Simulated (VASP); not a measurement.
All values below come from PBEsol GGA, VASP's PBE PAW potentials (set 64) (plane waves; VASP).

The input files of a VASP run:

### POSCAR
```
LuPd3
1
    4.0032542374     0.0000000000     0.0000000000
    0.0000000000     4.0032542374     0.0000000000
   -0.0000000000    -0.0000000000     4.0032542374
Lu Pd
1 3
Direct
  0.0000000000   0.0000000000   0.0000000000
  0.5000000000   0.0000000000   0.5000000000
  0.0000000000   0.5000000000   0.5000000000
  0.5000000000   0.5000000000   0.0000000000
```

### INCAR
```
GGA=PS   ! PBEsol
SYSTEM=LuPd3
LREAL=.FALSE.
LASPH=.TRUE.   ! aspherical one-centre terms
ISMEAR=0
PREC=Accurate
LWAVE=.FALSE.
SIGMA=0.05   ! width (eV)
EDIFF=1E-7   ! SCF stop (eV)
ALGO=Normal
ICHARG=11   ! fixed density
LCHARG=.FALSE.
NELM=100   ! most electronic steps
LMAXMIX=6
ENCUT=400   ! plane-wave cut-off (eV)
LORBIT=11   ! lm-projected
```

### KPOINTS
```
k-points along high-symmetry lines
15
Line-mode
Reciprocal
  0.000000   0.000000   0.000000 ! GAMMA
  0.000000   0.500000   0.000000 ! X

  0.000000   0.500000   0.000000 ! X
  0.500000   0.500000   0.000000 ! M

  0.500000   0.500000   0.000000 ! M
  0.000000   0.000000   0.000000 ! GAMMA

  0.000000   0.000000   0.000000 ! GAMMA
  0.500000   0.500000   0.500000 ! R

  0.500000   0.500000   0.500000 ! R
  0.000000   0.500000   0.000000 ! X

  0.500000   0.500000   0.500000 ! R
  0.500000   0.500000   0.000000 ! M
```

POTCAR, in this order: Lu_3 Pd (PBE.64 set). Program: vasp_std. Read from the step before: CHGCAR.

Question: What will the output report for the number of irreducible k-points (NKPTS), number of bands (NBANDS), largest plane-wave count, number of space-group operations, FFT grid (NGX, NGY, NGZ)?

Answer: 
```json
{
 "number of irreducible k-points (NKPTS)": "90",
 "number of bands (NBANDS)": "23",
 "largest_plane_wave_count": "1193",
 "number_of_space_group_operations": "48",
 "FFT grid (NGX, NGY, NGZ)": "28 × 28 × 28"
}
```

The structure comes from a computed database's LuPd3 entry (Pm-3m); how it stands against other phases isn't given here. It was relaxed first. The electron count is odd and the run is not spin-polarised, which forces a metal.
